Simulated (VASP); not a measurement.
Here is the system:

```
CELL_PARAMETERS angstrom
      3.28100     0.00000     0.00000
     -1.64050     2.84143     0.00000
      0.00000     0.00000    19.13006
ATOMIC_POSITIONS crystal
  W  0.66667 0.33333 0.50000
  Se 0.33333 0.66667 0.58643
  Se 0.33333 0.66667 0.41357
```

Level of theory: PBE GGA with D3 dispersion (Becke-Johnson damping), VASP's PBE PAW potentials (set 64) (plane waves; VASP). Run with PREC = Normal, EDIFF = 1E-5, 400 eV cut-off, 12×12×1 Γ-centred mesh, Gaussian smearing of 0.050 eV, potentials W_sv Se.

Problem. The ions and cell shape at fixed volume are relaxed. Predict the relaxed structure.

Solution. 
```
CELL_PARAMETERS angstrom
      3.29001     0.00000     0.00000
     -1.64501     2.84923     0.00000
      0.00000     0.00000    19.02535
ATOMIC_POSITIONS crystal
  W  0.66667 0.33333 0.50000
  Se 0.33333 0.66667 0.58858
  Se 0.33333 0.66667 0.41142
```

Problem. How much energy does the relaxation gain?

Solution. The energy (σ→0) changes by -7.7 meV/atom, in 5 ionic steps.

```tsv
step	E(σ→0) (eV)	max force (eV/Å)	pressure (GPa)	volume (Å³)
1	-22.6014	0.652	1.21	178.34
2	-22.6173	0.154	0.13	178.34
3	-22.6207	0.077	0.44	178.34
4	-22.6224	0.058	0.30	178.34
5	-22.6246	0.007	-0.05	178.34
```

The cell is a sheet with vacuum, built from WSe2 (2H layered).
